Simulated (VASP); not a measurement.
# YIn (Pm-3m) in VASP: further runs, part 3 of 4

VASP 6.6.1. The steps go on from the part before.

## 4. Electric field gradients, r2SCAN (22.12 Å³/atom)

This run uses another cell than the first one, of 22.12 Å³/atom.

The input, POSCAR:

```
YIn
1.0
    3.5368906912      0.0000000000      0.0000000000
    0.0000000000      3.5368906912      0.0000000000
    0.0000000000      0.0000000000      3.5368906912
Y In
1 1
Direct
    0.5000000000      0.5000000000      0.5000000000
    0.0000000000      0.0000000000      0.0000000000
```

The input, INCAR.step1:

```
SYSTEM = YIn
PREC = Accurate
ENCUT = 520
ISMEAR = -1
SIGMA = 0.05
LREAL = .FALSE.
LASPH = .TRUE.
NELM = 80
NBANDS = 19
GGA = PE
ALGO = Normal
EDIFF = 1E-4
LWAVE = .TRUE.
LCHARG = .FALSE.
```

The input, INCAR.step2:

```
SYSTEM = YIn
PREC = Accurate
ENCUT = 520
EDIFF = 1E-8
ISMEAR = -1
SIGMA = 0.05
LREAL = .FALSE.
LASPH = .TRUE.
NELM = 80
ALGO = Normal
ISIF = 2
LWAVE = .FALSE.
LCHARG = .FALSE.
METAGGA = R2SCAN
LMIXTAU = .TRUE.
LEFG = .TRUE.
NBANDS = 19
ISTART = 1
```

The input, KPOINTS:

```
Automatic mesh
0
G
  10 10 10
  0 0 0
```

Potentials or basis: VASP PAW PBE potentials, release 64 (Y_sv, In_d).

Command:

```
$ cat potpaw_PBE.64/Y_sv/POTCAR potpaw_PBE.64/In_d/POTCAR > POTCAR
$ cp INCAR.step1 INCAR
$ mpirun -np 1 vasp_std > vasp.out
$ cp INCAR.step2 INCAR
$ mpirun -np 1 vasp_std > vasp.out
```

OUTCAR:

```text
SYSTEM = YIn
   PREC = Accurate
   ENCUT = 520
   EDIFF = 1E-8
   ISMEAR = -1
   LREAL = .FALSE.
   LASPH = .TRUE.
   NELM = 80
   ISIF = 2
   METAGGA = R2SCAN
   ISTART = 1

 ion  position               nearest neighbor table
   1  0.500  0.500  0.500-   2 3.06   2 3.06   2 3.06   2 3.06   2 3.06   2 3.06   2 3.06   2 3.06

   2  0.000  0.000  0.000-   1 3.06   1 3.06   1 3.06   1 3.06   1 3.06   1 3.06   1 3.06   1 3.06

  LATTYP: Found a simple cubic cell.
 ALAT       =     3.5368906912

  Lattice vectors:

 A1 = (   3.5368906912,   0.0000000000,   0.0000000000)
 A2 = (   0.0000000000,   3.5368906912,   0.0000000000)
 A3 = (   0.0000000000,   0.0000000000,   3.5368906912)

Analysis of symmetry for initial positions (statically):
=====================================================================
 Subroutine PRICEL returns:
 Original cell was already a primitive cell.

 Routine SETGRP: Setting up the symmetry group for a
 simple cubic supercell.

 Subroutine GETGRP returns: Found 48 space group operations
 (whereof 48 operations were pure point group operations)
 out of a pool of 48 trial point group operations.

The static configuration has the point symmetry O_h .

Analysis of symmetry for dynamics (positions and initial velocities):
=====================================================================
 Subroutine PRICEL returns:
 Original cell was already a primitive cell.

 Routine SETGRP: Setting up the symmetry group for a
 simple cubic supercell.

 Subroutine GETGRP returns: Found 48 space group operations
 (whereof 48 operations were pure point group operations)
 out of a pool of 48 trial point group operations.

The dynamic configuration has the point symmetry O_h .

 Subroutine INISYM returns: Found 48 space group operations
 (whereof 48 operations are pure point group operations),
 and found     1 'primitive' translations

----------------------------------------------------------------------------------------

                                     Primitive cell

  volume of cell :      44.2451

  direct lattice vectors                    reciprocal lattice vectors
     3.536890691  0.000000000  0.000000000     0.282734211  0.000000000  0.000000000
     0.000000000  3.536890691  0.000000000     0.000000000  0.282734211  0.000000000
     0.000000000  0.000000000  3.536890691     0.000000000  0.000000000  0.282734211

  length of vectors
     3.536890691  3.536890691  3.536890691     0.282734211  0.282734211  0.282734211

  position of ions in fractional coordinates (direct lattice)
     0.500000000  0.500000000  0.500000000
     0.000000000  0.000000000  0.000000000

  ion indices of the primitive-cell ions
   primitive index   ion index
                 1           1
                 2           2

----------------------------------------------------------------------------------------

 KPOINTS: Automatic mesh

Automatic generation of k-mesh.
 Grid dimensions read from file:
 generate k-points for:   10   10   10
[... 64 lines left out ...]
   EDIFF  = 0.1E-07   stopping-criterion for ELM
   LREAL  =      F    real-space projection
   EDIFFG = 0.1E-06   stopping-criterion for IOM
   NSW    =      0    number of steps for IOM
   IBRION =     -1    ionic relax: 0-MD 1-quasi-New 2-CG
   NFREE  =      0    steps in history (QN), initial steepest desc. (CG)
   ISIF   =      2    stress and relaxation
   ISYM   =      2    0-nonsym 1-usesym 2-fastsym
   POTIM  = 0.5000    time-step for ionic-motion
   TEBEG  =    0.0;   TEEND  =   0.0 temperature during run
   PSTRESS=    0.0 pullay stress
   NELECT =      24.0000    total number of electrons
   NUPDOWN=      -1.0000    fix difference up-down
   EMIN   =  10.00;   EMAX   =-10.00  energy-range for DOS
   EFERMI =   0.00;   METHOD = LEGACY
   ISMEAR =    -1;   SIGMA  =   0.05  broadening in eV -4-tet -1-fermi 0-gaus
   EFERMI_NEDOS =   21; number of points for ismear=-14 and -15
   IALGO  =     38    algorithm
   IMIX   =      4    mixing-type and parameters
     AMIX     =   0.40;   BMIX     =  1.00
     AMIX_MAG =   1.60;   BMIX_MAG =  1.00
  volume/ion in A,a.u.               =      22.12       149.29
  Fermi-wavevector in a.u.,A,eV,Ry     =   1.335130  2.523030 24.253372  1.782573
  Thomas-Fermi vector in A             =   2.463858
   LORBIT       =      0    0 simple, 1 ext, 2 COOP (PROOUT), +10 PAW based schemes
   METAGGA = R2SCAN    functional components
   LHFCALC =     F    Hartree Fock is set to
   AEXX    =    0.0000 exact exchange contribution
   IVDW    =     0    specifies the selected vdW correction
   LEPSILON=     F    determine dielectric tensor
   LRPA    =     F    only Hartree local field effects (RPA)
 non-spin polarized calculation
  energy-cutoff  :      520.00
  volume of cell :       44.25
 maximum number of plane-waves:      1215
 NGX is ok and might be reduce to    28
   NGX = 13   NGY = 13   NGZ = 13

 number of electron      24.0000009 magnetization

 Free energy of the ion-electron system (eV)
  ---------------------------------------------------
  ext. energy  EPLUGINS =         0.00000000
  ---------------------------------------------------
  free energy    TOTEN  =       -43.72575599 eV

  energy without entropy =      -43.72091169  energy(sigma->0) =      -43.72333384

 E-fermi :   7.7011     XC(G=0): -11.9649

 val. band max:        7.6622748289   @ k =   0.5000   0.0000   0.0000
 cond. band min:       7.7222546413   @ k =   0.5000   0.5000   0.1000
 fundamental gap:      0.0599798124
 Fermi energy:         7.7010858278

 k-point     1 :       0.0000    0.0000    0.0000
  band No.  band energies     occupation
      1     -36.3607      2.00000
      2     -15.6305      2.00000
      3     -15.6305      2.00000
      4     -15.6305      2.00000
      5      -7.6067      2.00000
      6      -7.6067      2.00000
[... 505 lines left out ...]
      6      -7.4522      2.00000
[... 11 lines left out ...]
     18      15.4591      0.00000
     19      16.7054      0.00000

 [... further k-points ...]
[... 5 lines left out ...]
  --------------------------------------------------------------------------------------
  -------------------------------------------------------------------------------------
  Total        4.4547605      4.4547605      4.4547605     -0.0000000     -0.0000000      0.0000000
  in kB      161.3132446    161.3132446    161.3132446     -0.0000000     -0.0000000      0.0000000
  external PRESSURE =     161.3132446 kB  Pullay stress =       0.0000000 kB

 VOLUME and BASIS-vectors are now :
 -----------------------------------------------------------------------------
  energy-cutoff  :      520.00
  volume of cell :       44.25
      direct lattice vectors                 reciprocal lattice vectors
     3.536890691  0.000000000  0.000000000     0.282734211  0.000000000  0.000000000
     0.000000000  3.536890691  0.000000000     0.000000000  0.282734211  0.000000000
     0.000000000  0.000000000  3.536890691     0.000000000  0.000000000  0.282734211

 POSITION                                       TOTAL-FORCE (eV/Angst)
 -----------------------------------------------------------------------------------
      1.76845      1.76845      1.76845         0.000000      0.000000      0.000000
      0.00000      0.00000      0.00000         0.000000      0.000000      0.000000
 -----------------------------------------------------------------------------------
    total drift:                               -0.000000      0.000000      0.000000

  FREE ENERGIE OF THE ION-ELECTRON SYSTEM (eV)
  ---------------------------------------------------
  free  energy   TOTEN  =       -43.7257559916 eV

  energy  without entropy=      -43.7209116921  energy(sigma->0) =      -43.72333384

 Electric field gradients (V/A^2)
---------------------------------------------------------------------
 ion       V_xx      V_yy      V_zz      V_xy      V_xz      V_yz
---------------------------------------------------------------------
   1      -0.000     0.000    -0.000    -0.000     0.000     0.000
   2      -0.000    -0.000     0.000    -0.000    -0.000     0.000
---------------------------------------------------------------------

 Electric field gradients after diagonalization (V/A^2)
 (convention: |V_zz| > |V_xx| > |V_yy|)
----------------------------------------------------------------------
 ion       V_xx      V_yy      V_zz     asymmetry (V_yy - V_xx)/ V_zz
----------------------------------------------------------------------
   1      -0.000    -0.000     0.000       0.337
   2      -0.000    -0.000     0.000       0.304
----------------------------------------------------------------------

           NMR quadrupolar parameters

 Cq : quadrupolar parameter    Cq=e*Q*V_zz/h
 eta: asymmetry parameters     (V_yy - V_xx)/ V_zz
 Q  : nuclear electric quadrupole moment in mb (millibarn)
----------------------------------------------------------------------
 ion       Cq(MHz)       eta       Q (mb)
----------------------------------------------------------------------
   1       0.000       0.337       1.000
   2       0.000       0.304       1.000
----------------------------------------------------------------------
```

Run time: 2.3 min. Hardware: 1 thread of Intel Xeon Platinum 8488C (Sapphire Rapids), shared host; peak memory 0.21 GiB.

Results:

* Free energy: -43.7258 eV
* Pressure: 16.1 GPa
* Band gap on the k mesh: zero (bands 12 and 13 overlap by 2.27 eV)
* Largest electric field gradient by atom: zero within the noise of the run

Caveat: the PAW data sets were made with another functional, which shifts forces and pressure a little; spin-orbit coupling is left out, which moves the levels of the heavy elements.

[end of part 3 of 4]
